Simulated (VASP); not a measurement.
Here is the system:

```xyz
1
Lattice="-2.0160 2.0160 2.0160 2.0160 -2.0160 2.0160 2.0160 2.0160 -2.0160" Properties=species:S:1:pos:R:3 pbc="T T T"
Cs     0.0000     0.0000     0.0000
```

These are PBEsol GGA, VASP's PBE PAW potentials (set 64) (plane waves; VASP) values and carry that method's errors. Run with 500 eV cut-off, 13×13×13 Γ-centred mesh, first-order Methfessel-Paxton smearing of 0.10 eV, potentials Cs_sv.

Energy and stress use the plane-wave basis of the starting cell.

Question: The ions, cell shape and volume at an external pressure of 20.0 GPa are relaxed. What does this cell relax into?

Answer: 
```xyz
1
Lattice="-1.9048 1.9048 1.9048 1.9048 -1.9048 1.9048 1.9048 1.9048 -1.9048" Properties=species:S:1:pos:R:3 pbc="T T T"
Cs     0.0000     0.0000     0.0000
```
Space group Im-3m (229), at a tolerance of 0.03 Å.

Question: How do energy and volume change from the first to the last step?

Answer: The energy (σ→0) changes by +451.7 meV/atom and the volume by -15.7 %, in 4 ionic steps.

The compound is Cs in the bcc structure. This run relaxes it under an external pressure of 20 GPa, where bcc is a hypothetical phase: real caesium leaves bcc for other structures at far lower pressure. Symmetry was kept, so distortions that lower it aren't found.
